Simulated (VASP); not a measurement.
Calculation: optB88-vdW, VASP's PBE PAW potentials (set 64) (plane waves; VASP).

VASP ran on this input.

KPOINTS:
```
K-points
0
gamma
7 7 7
```

### INCAR
```
NSW=60
EDIFF=1E-6   # SCF stop (eV)
GGA=BO
PARAM1=0.1833333333
EDIFFG=-0.01   # ionic stop
LASPH=.TRUE.
PREC=Accurate
ISIF=3
LCHARG=.FALSE.
ENCUT=520   # plane-wave cut-off (eV)
SIGMA=0.05
ALGO=Normal   # blocked Davidson
LREAL=.FALSE.   # projection in real space or not
LUSE_VDW=.TRUE.
LWAVE=.FALSE.
AGGAC=0.0
SYSTEM=HgSe
ISMEAR=0   # Gaussian
IBRION=2   # conjugate gradients
NELM=100   # most electronic steps
PARAM2=0.22
LMAXMIX=6   # l cut-off of mixed one-centre charges
```

### POSCAR
```
HgSe
1.0
  0.0000000000   3.0400000000   3.0400000000
  3.0400000000   0.0000000000   3.0400000000
  3.0400000000   3.0400000000   0.0000000000
Hg Se
1 1
direct
  0.0000000000   0.0000000000   0.0000000000
  0.2500000000   0.2500000000   0.2500000000
```

POTCAR, in this order: Hg Se (PBE.64 set). Program: vasp_std.

Energy and stress use the plane-wave basis of the starting cell. Unless said otherwise, spin-orbit coupling is left out, though it shifts the bands of the heavy elements here.

Task: Estimate the energy per atom (σ→0), volume per atom, band gap (on the k-mesh).

Result: 
```
Property                                                     Value
------------------------  ----------------------------------------
energy per atom (σ→0)                                0.184 eV/atom
band gap (on the k-mesh)  none (metal, semimetal or under 0.01 eV)
volume per atom                                      30.60 Å³/atom
```

OSZICAR:
```
...
DAV:   1     0.185867540327E+00   -0.19111E+00   -0.37462E+00   535   0.237E+01    0.292E+00
DAV:   2     0.350796518232E+00    0.16493E+00   -0.42076E-01   545   0.996E+00    0.952E-01
DAV:   3     0.366515597136E+00    0.15719E-01   -0.55260E-02   535   0.230E+00    0.951E-01
DAV:   4     0.367804620510E+00    0.12890E-02   -0.38428E-03   545   0.680E-01    0.858E-02
DAV:   5     0.367970537228E+00    0.16592E-03   -0.10917E-03   545   0.493E-01    0.108E-01
DAV:   6     0.367967685111E+00   -0.28521E-05   -0.13343E-04   545   0.147E-01    0.163E-02
DAV:   7     0.367967551893E+00   -0.13322E-06   -0.14635E-06   445   0.170E-02
   3 F= 0.36796755E+00 E0= 0.36807999E+00  d E =-.688891E-01
```

The compound is HgSe in the zinc blende structure. This run relaxes it. Symmetry was kept, so distortions that lower it aren't found.
